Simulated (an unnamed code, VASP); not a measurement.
# Cross-check of PtSe2 between VASP and the unnamed code, part 2 of 2

Wanted: the spread between two codes on one cell, functional and k mesh. Of the first pair: The structure shown is the start of the unnamed-code relaxation below; VASP solves that cell, so the two are compared at the walk's first step.

VASP 6.6.1 and the unnamed code.

So far: Set-up; the unnamed code: relaxation, r2SCAN with D3(BJ); VASP: single point, r2SCAN with D3(BJ), start cell, pair 1.

## 3. VASP: single point, r2SCAN with D3(BJ), start cell, pair 1 (continued)

Level of this step: r2SCAN with D3(BJ); plane waves and PAW (Se, Pt) (VASP).

Numbers of over 12 decimals in the logs are rounded to 6 here.

From OUTCAR (step 3):

```text
ion  position               nearest neighbor table
   1  0.333  0.667  0.000-   3 2.58   3 2.58   3 2.58
   2  0.667  0.333  0.512-   3 2.58   3 2.58   3 2.58
   3  0.000  0.000  0.256-   1 2.58   2 2.58   2 2.58   1 2.58   2 2.58   1 2.58

  LATTYP: Found a hexagonal cell.
 ALAT       =     3.8600000000
 C/A-ratio  =     1.3160621762

 Subroutine GETGRP returns: Found 12 space group operations
 (whereof  6 operations were pure point group operations)

The static configuration has the point symmetry C_3v.
 The point group associated with its full space group is D_3d.

 Found     50 irreducible k-points:

   k-points           NKPTS =     50   k-points in BZ     NKDIM =     50   number of bands    NBANDS=     17

   dimension x,y,z NGX =    28 NGY =   28 NGZ =   36
   dimension x,y,z NGXF=    56 NGYF=   56 NGZF=   72

   ENCUT  =  440.0 eV  32.34 Ry    5.69 a.u.   6.60  6.60  8.69*2*pi/ulx,y,z

   NELECT =      22.0000    total number of electrons

 k-points in reciprocal lattice and weights: Automatic mesh
   0.00000000  0.00000000  0.00000000       0.003
   0.12500000 -0.00000000  0.00000000       0.016
   0.25000000 -0.00000000  0.00000000       0.016
   0.37500000 -0.00000000  0.00000000       0.016
   0.50000000 -0.00000000  0.00000000       0.008
   0.12500000  0.12500000  0.00000000       0.016
   0.25000000  0.12500000  0.00000000       0.031
   0.37500000  0.12500000  0.00000000       0.031
   0.25000000  0.25000000  0.00000000       0.016
[...]
0.25000000  0.25000000  0.50000000       0.016
   0.37500000  0.25000000  0.50000000       0.016

 average (electrostatic) potential at core
       1 -58.1450       2 -58.1450       3 -74.9309

 E-fermi :   5.3895

 k-point     1 :       0.0000    0.0000    0.0000
  band No.  band energies     occupation
    ...
      6       1.5777      2.00000
      7       1.5777      2.00000
      8       2.8233      2.00000
      9       4.1943      2.00000
     10       4.1943      2.00000
     11       5.7570      0.00000
     12       6.5063      0.00000
     13       6.5063      0.00000
     14       9.3470      0.00000
     15       9.3822      0.00000
    ...

 k-point     2 :       0.1250   -0.0000    0.0000
  band No.  band energies     occupation
    ...
      7       1.4684      2.00000
      8       2.4863      2.00000
      9       3.6977      2.00000
     10       4.0047      2.00000
     11       5.1074      2.00000
     12       6.6127      0.00000
     13       6.6468      0.00000
     14      10.1657      0.00000
     15      10.2644      0.00000
     16      12.4887      0.00000
    ...

 k-point     3 :       0.2500   -0.0000    0.0000
  band No.  band energies     occupation
    ...
      7       1.3005      2.00000
      8       2.0051      2.00000
      9       3.2061      2.00000
     10       3.4347      2.00000
     11       4.0155      2.00000
     12       6.6097      0.00000
     13       6.9473      0.00000
     14      10.3761      0.00000
     15      11.6579      0.00000
     16      13.2604      0.00000
    ...

 Edisp (eV)   -0.62224

  Total      -3.83721    -3.83721    -2.13765     0.00000    -0.00000     0.00000
  in kB     -93.79016   -93.79016   -52.24908     0.00000    -0.00000     0.00000
  external pressure =      -79.94 kB  Pullay stress =        0.00 kB

  energy-cutoff  :      440.00
  volume of cell :       65.55
      direct lattice vectors                 reciprocal lattice vectors
     3.860000000  0.000000000  0.000000000     0.259067358  0.149572611  0.000000000
    -1.930000000  3.342858000  0.000000000     0.000000000  0.299145222  0.000000000
     0.000000000  0.000000000  5.080000000     0.000000000  0.000000000  0.196850394

 POSITION                                       TOTAL-FORCE (eV/Angst)
 -----------------------------------------------------------------------------------
     -0.00000      2.22857      0.00000        -0.000000      0.000000      0.669277
      1.93000      1.11429      2.60000         0.000000      0.000000     -0.669277
      0.00000      0.00000      1.30000         0.000000      0.000000     -0.000000
 -----------------------------------------------------------------------------------
    total drift:                               -0.000000      0.000000      0.000011

  FREE ENERGIE OF THE ION-ELECTRON SYSTEM (eV)
  ---------------------------------------------------
  free  energy   TOTEN  =       -81.9795768764 eV

  energy  without entropy=      -81.9794228035  energy(sigma->0) =      -81.97949984

 total charge
# of ion       s       p       d       tot
------------------------------------------
    1        1.487   2.230   0.054   3.772
    2        1.487   2.230   0.054   3.772
    3        0.632   0.597   7.945   9.174
--------------------------------------------------
tot          3.606   5.057   8.054  16.717

[... 3 further parts left out ...]
```

The run ends at a pressure of -7.99 GPa, with forces up to 0.67 eV/Å.

## 4. Comparison

Known differences besides the potentials themselves: VASP keeps PBE cores, the unnamed code makes them for the functional; fixed occupations in the unnamed code, narrow Gaussian smearing in VASP; the data sets hold 50 valence electrons in the unnamed code (on its default PAW (the set named soft_2) files) and 22 in VASP; the cutoff is 500 eV in the unnamed code and 440 eV in VASP. Total energies have different zeros and are not compared.

Forces (eV/Å; atoms numbered as in POSCAR):

```
atom       unnamed x, y, z          VASP x, y, z
 Se1   0.000, 0.000, 0.707   0.000, 0.000, 0.669
 Se2  0.000, 0.000, -0.707  0.000, 0.000, -0.669
 Pt3   0.000, 0.000, 0.000   0.000, 0.000, 0.000
```

The forces differ by 18 meV/Å r.m.s., which is 5.6 % of the r.m.s. force of 0.316 eV/Å (both taken over all components).

## 5. The unnamed code: relaxation, r2SCAN with D3(BJ)

This run makes the geometry at which the two programs are then compared. The cell compared in this pair holds 63.17 Å³, against 65.55 Å³ for the pair before.

The structure compared here is the end of the unnamed-code relaxation.

This is the run of step 2 again, met here at its other cell.

## 6. VASP: single point, r2SCAN with D3(BJ), cell relaxed in part, pair 2

The same cell, functional and mesh now go to VASP, with its own data sets.

Input file INCAR:

```
SYSTEM = PtSe2
PREC = Accurate
ENCUT = 550
EDIFF = 1E-06
NELM = 120
ISMEAR = 0
SIGMA = 0.01
LREAL = .FALSE.
ALGO = Normal
METAGGA = R2SCAN
IVDW = 12
VDW_S6 = 1
VDW_S8 = 0.78981345
VDW_A1 = 0.49484001
VDW_A2 = 5.73083694
LASPH = .TRUE.
NBANDS = 17
LORBIT = 11
LWAVE = .FALSE.
LCHARG = .FALSE.
ISIF = 2
GGA_COMPAT = .FALSE.
LMIXTAU = .TRUE.
KPAR = 2
```

Input file POSCAR:

```
PtSe2
1.0
    3.8600000000      0.0000000000      0.0000000000
   -1.9300000000      3.3428580586      0.0000000000
    0.0000000000      0.0000000000      4.8952219458
Se Pt
2 1
Direct
    0.3333333333      0.6666666667      0.0050605574
    0.6666666667      0.3333333333      0.5067504662
    0.0000000000      0.0000000000      0.2559055118
```

Input file KPOINTS:

```
Automatic mesh
0
Gamma
8 8 6
0 0 0
```

PAW data sets: Se and Pt (PBE family, release 64).

Started as:

```sh
> mpirun -np 2 vasp_std
```

Output:

```text
[banner, memory and clock lines left out]
running    2 mpi-ranks, on    1 nodes
[...]
[... a notice as in an earlier step ...]

 LDA part: xc-table for (None), standard interpolation
 POSCAR, INCAR and KPOINTS ok, starting setup
[...]
entering main loop
       N       E                     dE             d eps       ncg     rms          rms(c)
DAV:   1     0.415768113694E+02    0.41577E+02   -0.10835E+04  1700   0.124E+03
DAV:   2    -0.824469992423E+02   -0.12402E+03   -0.12067E+03  2128   0.222E+02
DAV:   3    -0.875505589623E+02   -0.51036E+01   -0.50722E+01  2091   0.462E+01
DAV:   4    -0.875875225282E+02   -0.36964E-01   -0.36950E-01  2174   0.420E+00
[...]
DAV:  15    -0.813903616648E+02   -0.48245E-05   -0.80860E-06  1767   0.291E-02    0.163E-03
DAV:  16    -0.813903637595E+02   -0.20948E-05   -0.11611E-06  1338   0.106E-02    0.751E-04
DAV:  17    -0.813903638662E+02   -0.10670E-06   -0.53101E-08   891   0.209E-03
   1 F= -.82036854E+02 E0= -.82036825E+02  d E =-.562905E-04
```

Parts of OUTCAR (step 6):

```text
 Edisp (eV)   -0.64649

  Total      -2.35632    -2.35632    -0.09668     0.00000     0.00000     0.00000
  in kB     -59.76769   -59.76769    -2.45234     0.00000     0.00000     0.00000
  external pressure =      -40.66 kB  Pullay stress =        0.00 kB

 POSITION                                       TOTAL-FORCE (eV/Angst)
 -----------------------------------------------------------------------------------
     -0.00000      2.22857      0.02477         0.000000     -0.000000     -0.068072
      1.93000      1.11429      2.48066        -0.000000      0.000000      0.068072
      0.00000      0.00000      1.25271         0.000000      0.000000      0.000000
 -----------------------------------------------------------------------------------
    total drift:                                0.000000      0.000000     -0.000001

  FREE ENERGIE OF THE ION-ELECTRON SYSTEM (eV)
  ---------------------------------------------------
  free  energy   TOTEN  =       -82.0368536431 eV

  energy  without entropy=      -82.0367973526  energy(sigma->0) =      -82.03682550

[... 1 part as in an earlier step ...]

[... 2 further parts left out ...]
[key lines of the parts left out:]
E-fermi :   5.9141
```

The run ends at a pressure of -4.07 GPa, with forces up to 0.068 eV/Å.

## 7. Comparison

What differs besides the data sets and the points named for the pairs above, as far as they apply: the data sets hold 50 valence electrons in the unnamed code (on its default PAW (the set named soft_2) files) and 22 in VASP; the cutoff is 500 eV in the unnamed code and 550 eV in VASP; the unnamed code's pressure holds a Pulay correction, VASP's none. Total energies have different zeros and are not compared.

Compared:

```
      quantity  unnamed  VASP  difference
pressure (GPa)   -4.06  -4.07       +0.01
```

Forces (eV/Å; atoms numbered as in POSCAR):

```
atom       unnamed x, y, z          VASP x, y, z
 Se1  0.000, 0.000, -0.002  0.000, 0.000, -0.068
 Se2   0.000, 0.000, 0.002   0.000, 0.000, 0.068
 Pt3   0.000, 0.000, 0.000   0.000, 0.000, 0.000
```

The forces differ by 31 meV/Å r.m.s., where the r.m.s. force is 0.001 eV/Å in the unnamed code and 0.032 eV/Å in VASP: the atoms lie near their places of rest in the unnamed code, so a percentage would say little (all taken over all components).

## 8. Outcome

| Property | Result |
| --- | --- |
| r.m.s. force difference (single point, r2SCAN with D3(BJ), start cell, pair 1) | 5.6 % of the r.m.s. force |
| r.m.s. force difference (single point, r2SCAN with D3(BJ), cell relaxed in part, pair 2) | 31 meV/Å |

What this shows: The r.m.s. force difference is 31 meV/Å (single point, r2SCAN with D3(BJ), cell relaxed in part, pair 2), beyond the 12 meV/Å picked in this series as the mark of a large difference. The data sets hold unlike numbers of valence electrons (50 in the unnamed code and 22 in VASP), so part of the differences may come from the potentials. What causes the difference of the single point, r2SCAN with D3(BJ), start cell, pair 1 pair stays open here. What causes the difference of the single point, r2SCAN with D3(BJ), cell relaxed in part, pair 2 pair stays open here. Such differences can come from data sets, numerical settings and the points named under the comparisons, not from the functional's error against experiment.

[Lines on the potential files, build, host, timing and source positions are cut from VASP's logs without a mark.]

[Logs are printed without paths, hosts, clocks, repeated set-up lines and the standing remarks that a program may print on its own settings, such as how far it seeks lower states.]

[Hosts, paths, dates, database ids (printed as entryN), source tags and the programs' standing remarks are cut or masked in the printed files.]

[VASP runs that did not converge can be left out without a line of their own.]
